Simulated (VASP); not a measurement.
```
Cu
1.0
    0.01814     1.81435     1.81435
    1.83249     0.00000     1.83249
    1.81435     1.81435     0.01814
Cu
1
Direct
  0.00000   0.00000   0.00000
```

All values below come from PBE GGA, VASP's PBE PAW potentials (set 64) (plane waves; VASP). Numerical set-up: 480 eV cut-off, 16×16×16 Γ-centred mesh, first-order Methfessel-Paxton smearing of 0.10 eV, potentials Cu.

**Question.** Give the stress tensor in GPa (positive for a compressed cell).

**Answer.** 
```
 0.50   0.00  -1.63
 0.00   0.40   0.00
-1.63   0.00   0.50
```
The pressure is its mean diagonal, 0.47 GPa.

The compound is Cu in the fcc structure. This cell was strained or had an atom moved on purpose.
